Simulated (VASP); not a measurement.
PtRh3 (a cell with a defect), 8 atoms in the cell. The cell holds a defect, 8 atoms: a = 7.531 Å, b = 3.825 Å, c = 3.757 Å, α = 90.35°, β = 85.48°, γ = 92.25°. The cell was built by a generator and needn't be a form met in nature.

| Item | Value |
| --- | --- |
| Program | VASP 6.6.1 |
| Task | single point |
| Functional | r2SCAN |
| Potentials or basis | VASP PAW PBE potentials, release 64 (Rh_pv, Pt) |
| Cutoff | 520 eV |
| k mesh | 3 × 5 × 5, shifted |
| Occupations | methfessel-paxton, width 0.0409 eV |
| Spin | no spin polarisation |
| Dipole correction | no |
| Further INCAR settings | ALGO = Normal; EDIFF = 1e-06 |

Potentials or basis: VASP PAW PBE potentials, release 64 (Rh_pv, Pt).

Command:

```sh
$ cat potpaw_PBE.64/Rh_pv/POTCAR potpaw_PBE.64/Pt/POTCAR > POTCAR
$ cp INCAR.step1 INCAR
$ mpirun -np 1 vasp_std > vasp.out
$ cp INCAR.step2 INCAR
$ mpirun -np 1 vasp_std > vasp.out
```

Hardware: 1 thread of Intel(R) Xeon(R) 6975P-C (Granite Rapids), on a shared host.

Q: Estimate the wall time of this run.

A: Wall time 8.7 min on 1 thread of Intel(R) Xeon(R) 6975P-C (Granite Rapids), on a shared host, peak memory 0.34 GiB. Counts: scf iterations 13, k points 38.
